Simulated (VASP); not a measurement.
Method: LDA (Ceperley-Alder, Perdew-Zunger), VASP's LDA PAW potentials (set 64) (plane waves; VASP).

Input for VASP

**KPOINTS**
```
Automatic mesh
0
Gamma
4 6 6
0 0 0
```

### POSCAR
```
ZnSe
1
    5.6730881250     0.0000000000     0.0000000000
    0.0000000000     4.0219633871     0.0000000000
    0.0000000000     0.0000000000     3.8800117382
Zn Se
2 2
Direct
  0.0000000000   0.0000000000   0.0000000000
  0.5000000000   0.5000000000   0.5000000000
  0.2500000000   0.0000000000   0.5000000000
  0.7500000000   0.5000000000   0.0000000000
```

### INCAR
```
! general
SYSTEM              = ZnSe
PREC                = Accurate
ENCUT               = 500
LREAL               = .FALSE.
LASPH               = .TRUE.

! electronic loop
EDIFF               = 1E-6
NELM                = 100
ALGO                = Normal
LMAXMIX             = 4

! smearing
ISMEAR              = 0
SIGMA               = 0.05

! ions
IBRION              = 2
NSW                 = 30
ISIF                = 3
EDIFFG              = -0.01

! output
LWAVE               = .FALSE.
LCHARG              = .FALSE.

! other
LATTICE_CONSTRAINTS = .FALSE. .FALSE. .TRUE.
```

POTCAR, in this order: Zn Se (LDA.64 set). Program: vasp_std.

The resulting files:

### OSZICAR
```
       N       E                     dE             d eps       ncg     rms          rms(c)
DAV:   1     0.221524052144E+03    0.22152E+03   -0.17085E+04  2112   0.183E+03
DAV:   2     0.440871865383E+01   -0.21712E+03   -0.21172E+03  2238   0.360E+02
DAV:   3    -0.149714091485E+02   -0.19380E+02   -0.19271E+02  2526   0.110E+02
DAV:   4    -0.153282600674E+02   -0.35685E+00   -0.35661E+00  2358   0.152E+01
DAV:   5    -0.153313795005E+02   -0.31194E-02   -0.31191E-02  2492   0.136E+00    0.747E+00
DAV:   6    -0.147402736364E+02    0.59111E+00   -0.15603E+00  2792   0.365E+01    0.557E+00
DAV:   7    -0.147188349448E+02    0.21439E-01   -0.10039E+00  2256   0.641E+00    0.204E+00
DAV:   8    -0.147097099601E+02    0.91250E-02   -0.29079E-02  2684   0.236E+00    0.642E-01
DAV:   9    -0.147082661196E+02    0.14438E-02   -0.73521E-03  2872   0.149E+00    0.109E-01
DAV:  10    -0.147082717542E+02   -0.56346E-05   -0.36050E-04  2522   0.296E-01    0.648E-02
DAV:  11    -0.147082876666E+02   -0.15912E-04   -0.83868E-05  3090   0.102E-01    0.945E-03
DAV:  12    -0.147082859242E+02    0.17423E-05   -0.20866E-05  2800   0.942E-02    0.352E-03
DAV:  13    -0.147082860808E+02   -0.15658E-06   -0.17491E-06  1584   0.181E-02
   1 F= -.14708286E+02 E0= -.14708286E+02  d E =-.147083E+02
       N       E                     dE             d eps       ncg     rms          rms(c)
DAV:   1    -0.147414862288E+02   -0.33200E-01   -0.18498E+00  2394   0.138E+01    0.131E+00
DAV:   2    -0.147211670155E+02    0.20319E-01   -0.16372E-01  2470   0.714E+00    0.559E-01
DAV:   3    -0.147161278779E+02    0.50391E-02   -0.73114E-03  2300   0.865E-01    0.280E-01
DAV:   4    -0.147145662530E+02    0.15616E-02   -0.24377E-03  2322   0.492E-01    0.554E-02
DAV:   5    -0.147145650587E+02    0.11942E-05   -0.69816E-04  2370   0.320E-01    0.238E-02
DAV:   6    -0.147145690386E+02   -0.39799E-05   -0.78943E-05  2352   0.109E-01    0.129E-02
DAV:   7    -0.147145681514E+02    0.88720E-06   -0.75816E-06  2184   0.676E-02
   2 F= -.14714568E+02 E0= -.14714568E+02  d E =-.628207E-02
       N       E                     dE             d eps       ncg     rms          rms(c)
DAV:   1    -0.147146086077E+02   -0.39569E-04   -0.29424E-03  2388   0.526E-01    0.531E-02
DAV:   2    -0.147145749047E+02    0.33703E-04   -0.26534E-04  2454   0.298E-01    0.224E-02
DAV:   3    -0.147145669178E+02    0.79868E-05   -0.12488E-05  2316   0.380E-02    0.111E-02
DAV:   4    -0.147145644492E+02    0.24686E-05   -0.38515E-06  2110   0.196E-02    0.234E-03
DAV:   5    -0.147145644214E+02    0.27800E-07   -0.98109E-07  1116   0.140E-02
   3 F= -.14714564E+02 E0= -.14714564E+02  d E =-.627834E-02
       N       E                     dE             d eps       ncg     rms          rms(c)
DAV:   1    -0.147145782993E+02   -0.13850E-04   -0.66184E-04  2394   0.252E-01    0.246E-02
DAV:   2    -0.147145710997E+02    0.71996E-05   -0.58960E-05  2450   0.138E-01    0.106E-02
DAV:   3    -0.147145692827E+02    0.18170E-05   -0.24699E-06  1408   0.174E-02    0.525E-03
DAV:   4    -0.147145687432E+02    0.53951E-06   -0.12911E-06  1056   0.972E-03
   4 F= -.14714569E+02 E0= -.14714569E+02  d E =-.628266E-02
       N       E                     dE             d eps       ncg     rms          rms(c)
DAV:   1    -0.147170175361E+02   -0.24483E-02   -0.10476E-01  2424   0.326E+00    0.315E-01
DAV:   2    -0.147155751674E+02    0.14424E-02   -0.88830E-03  2468   0.178E+00    0.135E-01
DAV:   3    -0.147152815103E+02    0.29366E-03   -0.48280E-04  2292   0.215E-01    0.654E-02
DAV:   4    -0.147151962530E+02    0.85257E-04   -0.11286E-04  2294   0.105E-01    0.164E-02
DAV:   5    -0.147151946692E+02    0.15838E-05   -0.31787E-05  2530   0.880E-02    0.544E-03
DAV:   6    -0.147151950533E+02   -0.38409E-06   -0.85273E-06  1968   0.416E-02
   5 F= -.14715195E+02 E0= -.14715195E+02  d E =-.626310E-03
       N       E                     dE             d eps       ncg     rms          rms(c)
DAV:   1    -0.147193148050E+02   -0.41201E-02   -0.21932E-01  2424   0.471E+00    0.456E-01
DAV:   2    -0.147162907646E+02    0.30240E-02   -0.18592E-02  2454   0.259E+00    0.196E-01
DAV:   3    -0.147156738809E+02    0.61688E-03   -0.10168E-03  2280   0.314E-01    0.949E-02
DAV:   4    -0.147154943416E+02    0.17954E-03   -0.23868E-04  2330   0.153E-01    0.238E-02
DAV:   5    -0.147154910524E+02    0.32892E-05   -0.67328E-05  2502   0.130E-01    0.801E-03
DAV:   6    -0.147154918845E+02   -0.83205E-06   -0.18456E-05  2172   0.610E-02    0.428E-03
DAV:   7    -0.147154918645E+02    0.19988E-07   -0.15404E-06  1098   0.183E-02
   6 F= -.14715492E+02 E0= -.14715492E+02  d E =-.923121E-03
       N       E                     dE             d eps       ncg     rms          rms(c)
DAV:   1    -0.147156365028E+02   -0.14462E-03   -0.82875E-03  2418   0.914E-01    0.888E-02
DAV:   2    -0.147155212483E+02    0.11525E-03   -0.69263E-04  2460   0.494E-01    0.382E-02
DAV:   3    -0.147154976479E+02    0.23600E-04   -0.38339E-05  2274   0.596E-02    0.185E-02
DAV:   4    -0.147154909039E+02    0.67440E-05   -0.88404E-06  2334   0.293E-02    0.465E-03
DAV:   5    -0.147154907447E+02    0.15927E-06   -0.22325E-06  1488   0.241E-02
   7 F= -.14715491E+02 E0= -.14715491E+02  d E =-.922001E-03
```

### OUTCAR
```
------------------------ aborting loop because EDIFF is reached ----------------------------------------
  FORCE on cell =-STRESS in cart. coord.  units (eV):
  Direction    XX          YY          ZZ          XY          YZ          ZX
  --------------------------------------------------------------------------------------
  Total       -1.1558607     -1.5821780     -0.0321743      0.0000000      0.0000000      0.0000000
  in kB      -20.8468079    -28.5357562     -0.5802872      0.0000000      0.0000000      0.0000000
  external PRESSURE =     -16.6542838 kB  Pullay stress =       0.0000000 kB
  volume of cell :       88.83
      direct lattice vectors                 reciprocal lattice vectors
     5.673088125  0.000000000  0.000000000     0.176270838  0.000000000  0.000000000
     0.000000000  4.021963387  0.000000000     0.000000000  0.248634784  0.000000000
     0.000000000  0.000000000  3.893309115     0.000000000  0.000000000  0.256850913
  FREE ENERGIE OF THE ION-ELECTRON SYSTEM (eV)
  ---------------------------------------------------
  free  energy   TOTEN  =       -14.7154907447 eV

  energy  without entropy=      -14.7154907447  energy(sigma->0) =      -14.71549074

 reached required accuracy - stopping structural energy minimisation
```
(Selected blocks of OUTCAR.)

### CONTCAR
```
ZnSe
   1.00000000000000
     5.6730881249999996    0.0000000000000000    0.0000000000000000
     0.0000000000000000    4.0219633870999996    0.0000000000000000
     0.0000000000000000    0.0000000000000000    3.8933091146476952
  Zn              Se
     2     2
Direct
     0.9973547453024774    0.0000000000000000    0.0000000000000000
     0.4973547453024773    0.5000000000000000    0.5000000000000000
     0.2526452546975227    0.0000000000000000    0.5000000000000000
     0.7526452546975226    0.5000000000000000    0.0000000000000000
```

The compound is ZnSe in the zinc blende structure. This cell is a film held at an in-plane strain of +2 % and +2 %. Symmetry was kept, so distortions that lower it aren't found.
